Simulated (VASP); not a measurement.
# Si (I4_1/amd) in VASP: further runs

The runs below take Si through single point, with PBEsol.

All numbers are computed with VASP 6.6.1; they aren't measurements. Logs are shortened: lines on timing, memory, paths and dates and some standing lists are left out, and cuts for length are marked.

### 1 The cell of the first run

Symmetry: I4_1/amd, No. 141, tetragonal system. The conventional cell has a = 3.881 Å, b = 3.881 Å, c = 5.390 Å, α = 90.00°, β = 90.00°, γ = 90.00°. Si (site symmetry -4m2) has 4 Si at 2.36 Å within 3.1 Å.

### 2 Single point, PBEsol

INCAR

```
SYSTEM = Si
ALGO     = Normal         ! electronic algorithm
EDIFF    = 1E-6           ! SCF threshold, eV
ENCUT    = 500            ! plane-wave cutoff, eV
GGA      = PS             ! functional
GGA_COMPAT= .False.      
ISIF     = 2              ! what is computed and relaxed
ISMEAR   = 0              ! smearing method
LASPH    = .True.         ! aspherical terms in the spheres
LCHARG   = .False.        ! write CHGCAR
LREAL    = .False.        ! projectors in reciprocal space
LWAVE    = .False.        ! write WAVECAR
NBANDS   = 11             ! bands
NELM     = 120            ! most SCF steps
PREC     = Accurate       ! precision mode
SIGMA    = 0.01           ! smearing width, eV
```

KPOINTS

```
k-points
0
Gamma
  4 4 4
  0 0 0
```

POSCAR

```
Si
1.0
    0.0000000000      2.7439987347      2.6951656537
    2.7439987347      0.0000000000      2.6951656537
    2.7439987347      2.7439987347      0.0000000000
Si
2
Direct
    0.0000000000      0.0000000000      0.0000000000
    0.2500000000      0.2500000000      0.2500000000
```

Potentials or basis: VASP PAW PBE potentials, release 64 (Si).

Run with:

```console
cat potpaw_PBE.64/Si/POTCAR > POTCAR
mpirun -np 1 vasp_std > vasp.out
```

OUTCAR:

```text
SYSTEM = Si
   EDIFF = 1E-6
   ENCUT = 500
   GGA = PS
   ISIF = 2
   ISMEAR = 0
   LASPH = .True.
   LREAL = .False.
   NELM = 120
   PREC = Accurate

 ion  position               nearest neighbor table
   1  0.000  0.000  0.000-   2 2.36   2 2.36   2 2.36   2 2.36
   2  0.250  0.250  0.250-   1 2.36   1 2.36   1 2.36   1 2.36

  LATTYP: Found a body centered tetragonal cell.
 ALAT       =     3.8806002257
 C/A-ratio  =     1.3890457645

  Lattice vectors:

 A1 = (   0.0000000000,  -2.7439987347,  -2.6951656537)
 A2 = (   0.0000000000,   2.7439987347,  -2.6951656537)
 A3 = (   2.7439987347,   0.0000000000,   2.6951656537)

Analysis of symmetry for initial positions (statically):
=====================================================================
 Subroutine PRICEL returns:
 Original cell was already a primitive cell.

 Routine SETGRP: Setting up the symmetry group for a
 body centered tetragonal supercell.

 Subroutine GETGRP returns: Found 16 space group operations
 (whereof  8 operations were pure point group operations)
 out of a pool of 16 trial point group operations.

The static configuration has the point symmetry D_2d.
 The point group associated with its full space group is D_4h.

Analysis of symmetry for dynamics (positions and initial velocities):
=====================================================================
 Subroutine PRICEL returns:
 Original cell was already a primitive cell.

 Routine SETGRP: Setting up the symmetry group for a
 body centered tetragonal supercell.

 Subroutine GETGRP returns: Found 16 space group operations
 (whereof  8 operations were pure point group operations)
 out of a pool of 16 trial point group operations.

The dynamic configuration has the point symmetry D_2d.
 The point group associated with its full space group is D_4h.

 Subroutine INISYM returns: Found 16 space group operations
 (whereof  8 operations are pure point group operations),
 and found     1 'primitive' translations

----------------------------------------------------------------------------------------

                                     Primitive cell

  volume of cell :      40.5867

  direct lattice vectors                    reciprocal lattice vectors
     0.000000000  2.743998735  2.695165654    -0.182215827  0.182215827  0.185517354
     2.743998735  0.000000000  2.695165654     0.182215827 -0.182215827  0.185517354
     2.743998735  2.743998735  0.000000000     0.182215827  0.182215827 -0.185517354

  length of vectors
     3.846225027  3.846225027  3.880600226     0.317524651  0.317524651  0.317524651

  position of ions in fractional coordinates (direct lattice)
[... 77 lines left out ...]
   PSTRESS=    0.0 pullay stress
   NELECT =       8.0000    total number of electrons
   NUPDOWN=      -1.0000    fix difference up-down
   EMIN   =  10.00;   EMAX   =-10.00  energy-range for DOS
   EFERMI =   0.00;   METHOD = LEGACY
   ISMEAR =     0;   SIGMA  =   0.01  broadening in eV -4-tet -1-fermi 0-gaus
   EFERMI_NEDOS =   21; number of points for ismear=-14 and -15
   IALGO  =     38    algorithm
   IMIX   =      4    mixing-type and parameters
     AMIX     =   0.40;   BMIX     =  1.00
     AMIX_MAG =   1.60;   BMIX_MAG =  1.00
  volume/ion in A,a.u.               =      20.29       136.95
  Fermi-wavevector in a.u.,A,eV,Ry     =   0.952746  1.800429 12.350344  0.907725
  Thomas-Fermi vector in A             =   2.081337
   LORBIT       =      0    0 simple, 1 ext, 2 COOP (PROOUT), +10 PAW based schemes
   GGA     = PS    functional components
   LHFCALC =     F    Hartree Fock is set to
   AEXX    =    0.0000 exact exchange contribution
   IVDW    =     0    specifies the selected vdW correction
   LEPSILON=     F    determine dielectric tensor
   LRPA    =     F    only Hartree local field effects (RPA)
 non-spin polarized calculation
 Gauss-broadening in eV      SIGMA  =   0.01
  energy-cutoff  :      500.00
  volume of cell :       40.59
 maximum number of plane-waves:      1044
   NGX = 13   NGY = 13   NGZ = 15

 number of electron       8.0000000 magnetization

 Free energy of the ion-electron system (eV)
  ---------------------------------------------------
  ext. energy  EPLUGINS =         0.00000000
  ---------------------------------------------------
  free energy    TOTEN  =       -11.29365931 eV

  energy without entropy =      -11.29365931  energy(sigma->0) =      -11.29365931

 E-fermi :   5.8860     XC(G=0):  -9.4805

 val. band max:        5.7816175081   @ k =   0.0000   0.0000   0.0000
 cond. band min:       6.1971370930   @ k =   0.5000   0.5000   0.0000
 fundamental gap:      0.4155195849
 Fermi energy:         5.8860432046

 k-point     1 :       0.0000    0.0000    0.0000
  band No.  band energies     occupation
      1      -6.2085      2.00000
      2       5.6594      2.00000
      3       5.6594      2.00000
      4       5.7816      2.00000
      5       8.1494      0.00000
      6       8.2139      0.00000
      7       8.2139      0.00000
      8       8.8665      0.00000
      9      13.1960      0.00000
     10      13.3392      0.00000
     11      13.5153      0.00000
[... 155 lines left out ...]
 k-point    13 :      -0.2500    0.2500    0.5000
  band No.  band energies     occupation
      1      -1.9507      2.00000
      2      -1.9507      2.00000
      3       1.8263      2.00000
      4       1.8263      2.00000
      5       9.9961      0.00000
      6       9.9961      0.00000
      7      10.7440      0.00000
      8      10.7440      0.00000
      9      15.9219      0.00000
     10      15.9219      0.00000
     11      18.3419      0.00000

------------------------ aborting loop because EDIFF is reached ----------------------------------------

  FORCE on cell =-STRESS in cart. coord.  units (eV):
  Direction    XX          YY          ZZ          XY          YZ          ZX
  --------------------------------------------------------------------------------------
  -------------------------------------------------------------------------------------
  Total       -0.2354813     -0.2354813      0.1777194      0.0000000      0.0000000      0.0000000
  in kB       -9.2957368     -9.2957368      7.0155573      0.0000000      0.0000000      0.0000000
  external PRESSURE =      -3.8586388 kB  Pullay stress =       0.0000000 kB

 VOLUME and BASIS-vectors are now :
 -----------------------------------------------------------------------------
  energy-cutoff  :      500.00
  volume of cell :       40.59
      direct lattice vectors                 reciprocal lattice vectors
     0.000000000  2.743998735  2.695165654    -0.182215827  0.182215827  0.185517354
     2.743998735  0.000000000  2.695165654     0.182215827 -0.182215827  0.185517354
     2.743998735  2.743998735  0.000000000     0.182215827  0.182215827 -0.185517354

 POSITION                                       TOTAL-FORCE (eV/Angst)
 -----------------------------------------------------------------------------------
      0.00000      0.00000      0.00000         0.000000     -0.000000      0.000000
      1.37200      1.37200      1.34758         0.000000      0.000000      0.000000
 -----------------------------------------------------------------------------------
    total drift:                                0.000000      0.000000     -0.000000

  FREE ENERGIE OF THE ION-ELECTRON SYSTEM (eV)
  ---------------------------------------------------
  free  energy   TOTEN  =       -11.2936593125 eV

  energy  without entropy=      -11.2936593125  energy(sigma->0) =      -11.29365931
```

stdout:

```text
POSCAR found type information on POSCAR Si
 POSCAR found :  1 types and       2 ions
 scaLAPACK will be used
 -----------------------------------------------------------------------------
|                                                                             |
|                                                                             |
|     You enforced a specific xc type in the INCAR file but a different       |
|     I HOPE YOU KNOW WHAT YOU ARE DOING!                                     |
|                                                                             |
 -----------------------------------------------------------------------------

 LDA part: xc-table for (Slater+PW92), standard interpolation
 POSCAR, INCAR and KPOINTS ok, starting setup
 FFT: planning ... GRIDC
 FFT: planning ... GRID_SOFT
 FFT: planning ... GRID
 WAVECAR not read
 entering main loop
```

Run time: 8.4 s. Hardware: 1 thread of Intel Xeon 8259CL, shared host; peak memory 0.14 GiB.

What came out:

```
Free energy            : -11.2937 eV
Pressure               : -0.4 GPa
Band gap on the k mesh : 0.42 eV, indirect (least direct gap 2.37 eV)
```

Stress tensor (GPa, compression positive):
```
-0.93  0.00  0.00
 0.00 -0.93  0.00
 0.00  0.00  0.70
```

Caveat: the k points lie up to 0.50 Å⁻¹ apart; the PAW data sets were made with another functional, which shifts forces and pressure a little.

### 3 Single point, PBEsol

INCAR

```
PREC     = Accurate       # precision mode
ENCUT    = 500            # plane-wave cutoff, eV
EDIFF    = 1E-6           # SCF threshold, eV
ISMEAR   = 0              # smearing method
SIGMA    = 0.01           # smearing width, eV
LREAL    = F              # projectors in reciprocal space
LASPH    = T              # aspherical terms in the spheres
NELM     = 120            # most SCF steps
ALGO     = Normal         # electronic algorithm
ISIF     = 2              # what is computed and relaxed
LWAVE    = F              # write WAVECAR
LCHARG   = T              # write CHGCAR
GGA      = PS             # functional
LELF     = T              # ELF
LVHAR    = T            
NBANDS   = 11             # bands
GGA_COMPAT= F
```

KPOINTS

```
Automatic mesh
0
Gamma
  4 4 4
```

POSCAR is that of step 2.

Potentials or basis: VASP PAW PBE potentials, release 64 (Si).

Run with:

```console
cat potpaw_PBE.64/Si/POTCAR > POTCAR
mpirun -np 1 vasp_std > vasp.out
```

OUTCAR:

```text
PREC = Accurate
   ENCUT = 500
   EDIFF = 1E-6
   ISMEAR = 0
   LREAL = F
   LASPH = T
   NELM = 120
   ISIF = 2
   GGA = PS

 ion  position               nearest neighbor table
   1  0.000  0.000  0.000-   2 2.36   2 2.36   2 2.36   2 2.36
   2  0.250  0.250  0.250-   1 2.36   1 2.36   1 2.36   1 2.36

  LATTYP: Found a body centered tetragonal cell.
 ALAT       =     3.8806002257
 C/A-ratio  =     1.3890457645

  Lattice vectors:

[... 354 lines left out ...]
     10      15.9219      0.00000
     11      18.3419      0.00000

------------------------ aborting loop because EDIFF is reached ----------------------------------------

  FORCE on cell =-STRESS in cart. coord.  units (eV):
  Direction    XX          YY          ZZ          XY          YZ          ZX
  --------------------------------------------------------------------------------------
  -------------------------------------------------------------------------------------
  Total       -0.2354813     -0.2354813      0.1777194      0.0000000      0.0000000      0.0000000
  in kB       -9.2957368     -9.2957368      7.0155573      0.0000000      0.0000000      0.0000000
  external PRESSURE =      -3.8586388 kB  Pullay stress =       0.0000000 kB

 VOLUME and BASIS-vectors are now :
 -----------------------------------------------------------------------------
  energy-cutoff  :      500.00
  volume of cell :       40.59
      direct lattice vectors                 reciprocal lattice vectors
     0.000000000  2.743998735  2.695165654    -0.182215827  0.182215827  0.185517354
     2.743998735  0.000000000  2.695165654     0.182215827 -0.182215827  0.185517354
     2.743998735  2.743998735  0.000000000     0.182215827  0.182215827 -0.185517354

 POSITION                                       TOTAL-FORCE (eV/Angst)
 -----------------------------------------------------------------------------------
      0.00000      0.00000      0.00000         0.000000     -0.000000      0.000000
      1.37200      1.37200      1.34758         0.000000      0.000000      0.000000
 -----------------------------------------------------------------------------------
    total drift:                                0.000000      0.000000     -0.000000

  FREE ENERGIE OF THE ION-ELECTRON SYSTEM (eV)
  ---------------------------------------------------
  free  energy   TOTEN  =       -11.2936593125 eV

  energy  without entropy=      -11.2936593125  energy(sigma->0) =      -11.29365931
```

stdout:

```text
POSCAR found type information on POSCAR Si
 POSCAR found :  1 types and       2 ions
 scaLAPACK will be used
 -----------------------------------------------------------------------------
|                                                                             |
|                                                                             |
|     You enforced a specific xc type in the INCAR file but a different       |
|     I HOPE YOU KNOW WHAT YOU ARE DOING!                                     |
|                                                                             |
 -----------------------------------------------------------------------------

 LDA part: xc-table for (Slater+PW92), standard interpolation
 POSCAR, INCAR and KPOINTS ok, starting setup
 FFT: planning ... GRIDC
 FFT: planning ... GRID_SOFT
 FFT: planning ... GRID
 WAVECAR not read
 entering main loop
```

Wall time 8.2 s (1 thread of Intel Xeon 8259CL, shared host); peak memory 0.14 GiB.

What came out:

* Free energy: -11.2937 eV
* Pressure: -0.4 GPa
* Band gap on the k mesh: 0.42 eV, indirect (least direct gap 2.37 eV)

Stress tensor (GPa, compression positive):
```
-0.93  0.00  0.00
 0.00 -0.93  0.00
 0.00  0.00  0.70
```

Caveat: the k points lie up to 0.50 Å⁻¹ apart; the PAW data sets were made with another functional, which shifts forces and pressure a little.
